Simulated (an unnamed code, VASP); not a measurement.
RuIF in VASP and in the unnamed code

Contents of INCAR:

```
SYSTEM = RuIF
ALGO     = Normal         ! electronic algorithm
DIPOL    = 0.5 0.5 0.304
EDIFF    = 1E-6           ! SCF threshold, eV
ENCUT    = 520            ! plane-wave cutoff, eV
GGA      = CA             ! functional
IDIPOL   = 3            
ISIF     = 2              ! what is computed and relaxed
ISMEAR   = 0              ! smearing method
LASPH    = .True.         ! aspherical terms in the spheres
LCHARG   = .False.        ! write CHGCAR
LDIPOL   = .True.       
LREAL    = .False.        ! projectors in reciprocal space
LWAVE    = .False.        ! write WAVECAR
NBANDS   = 21             ! bands
NELM     = 100            ! most SCF steps
PREC     = Accurate       ! precision mode
SIGMA    = 0.01           ! smearing width, eV
```

KPOINTS

```
k-points
0
Gamma
  12 12 1
  0 0 0
```

File POSCAR:

```
RuIF
1.0
    3.7203875528      0.0000000000      0.0000000000
   -1.8601937764      3.2219501327      0.0000000000
    0.0000000000      0.0000000000     29.5767947488
Ru F I
1 1 1
Direct
    0.0000000000      0.0000000000      0.3083604478
    0.3333333333      0.6666666667      0.3408877009
    0.6666666667      0.3333333333      0.2636296742
```

Input for the unnamed code:

```yaml
crystal:
  lattice:
    - [3.7203875528, 0.0, 0.0]
    - [-1.8601937764, 3.2219501327, 0.0]
    - [0.0, 0.0, 29.5767947488]
  atoms:
    - { symbol: Ru, position: [0.0, 0.0, 0.3083604478] }
    - { symbol: F, position: [0.3333333333, 0.6666666667, 0.3408877009] }
    - { symbol: I, position: [0.6666666667, 0.3333333333, 0.2636296742] }
  periodic: [true, true, false]
kpoints:
  mp_grid: { grid: [12, 12, 1] }
  band_path:
    path:
      - [0.0, 0.0, 0.0]
      - [0.5, 0.0, 0.0]
      - [0.3333333333, 0.3333333333, 0.0]
      - [0.3666666667, 0.2666666667, 0.0]
    npoints: 1
hamiltonian:
  xc: lda
scf:
  occupations: { method: fixed }
  n_extra_bands: 4
output:
  forces: true
  stress: true
  eigenvalues: true
```

Alike in both runs: task single point; functional LDA; k mesh 12 × 12 × 1; no spin polarisation.

|  | VASP | unnamed code |
| --- | --- | --- |
| version | VASP 6.6.1 | unnamed code |
| potentials or method | VASP PAW LDA potentials, release 64 (Ru_pv, F, I) | plane waves, PAW |
| plane-wave cutoff (eV) | 520 | 420 |
| occupations | gaussian, width 0.01 eV | fixed |
| valence electrons in the cell | 28 | 40 |

|  | VASP | unnamed code | unnamed code less VASP |
| --- | --- | --- | --- |
| gap on the k mesh at the Fermi level (eV) | 0.95 | 0.96 | +0.008 |
| rms of the force components (eV/Å) | 0.390 | 0.389 | -0.0002 |

Atom by atom the forces differ by 0.004 eV/Å (rms over components). The two sets of potentials don't hold the same shells in valence.

Caveats: spin-orbit coupling is left out, which moves the levels of the heavy elements. A hybrid or GW would open this gap; LDA tends to underestimate it.

Cost of the runs:

- unnamed code: 6.5 s of wall time on 4 threads of an Arm Neoverse V2, started by `dft run input.yaml --threads 4 --pin off --max-ram 5529MiB --backend cpu --events-out ev --progress --plain --runs-dir out`.

Each time is that of a single run on a shared host, so it is rough. A run may also have computed things that aren't shown. The unnamed code was a development build. These times show the scale of the cost.
